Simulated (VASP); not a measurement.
Crystal: NaInTe.

```
CELL_PARAMETERS angstrom
4.75348 0.00000 0.00000
-2.37674 4.11663 0.00000
0.00000 0.00000 4.96232
ATOMIC_POSITIONS crystal
Na 0.00000 0.00000 0.50000
In 0.66667 0.33333 0.50000
Te 0.33333 0.66667 0.00000
```

The cell was built by a generator and needn't be a form met in nature.

```yaml
Program: VASP 6.6.1
Task: relaxation of cell and atoms
Functional: PBE
Potentials_or_basis: VASP PAW PBE potentials, release 64 (Na_pv, In_d, Te)
Cutoff: 600 eV
k_mesh: 7 × 7 × 6
Occupations: methfessel-paxton, width 0.1 eV
Spin: no spin polarisation
```

At the start: pressure 0.1 GPa; volume 32.37 Å³/atom.

How do energy, volume and symmetry change on relaxing?

Over 9 steps the energy falls by 229.2 meV/atom and the volume is 30.92 Å³/atom (-4.5 %); space group P-6m2 (No. 187, to 0.05 Å).

The path:
```csv
step,energy change (eV),largest force (eV/Å),pressure (GPa),volume (Å³)
1,0.0000,0.0000,0.08,97.10
2,-0.4705,0.0000,-0.56,96.86
3,-0.6598,0.0000,-0.65,95.84
4,-0.6808,0.0000,-0.56,95.27
5,-0.6833,0.0000,-0.55,94.97
6,-0.6832,0.0000,-0.58,95.08
7,-0.6875,0.0000,-0.08,93.12
8,-0.6876,0.0000,-0.02,92.83
9,-0.6876,0.0000,0.02,92.75
```

Final structure:
```yaml
crystal:
  lattice:
    - [5.15524, 0.00000, 0.00000]
    - [-2.57762, 4.46457, 0.00000]
    - [0.00000, 0.00000, 4.02962]
  atoms:
    - { symbol: Na, position: [0.00000, 0.00000, 0.50000] }
    - { symbol: In, position: [0.66667, 0.33333, 0.50000] }
    - { symbol: Te, position: [0.33333, 0.66667, 0.00000] }
```

Run time: the PBE cell relaxation behind this (3 atoms in its input) took 2.9 min of wall time on one MPI rank of Intel Xeon Platinum 8559C (Emerald Rapids). Launch command: `mpirun -np 1 vasp_std > vasp.out`. The host was shared, so the time is rough.
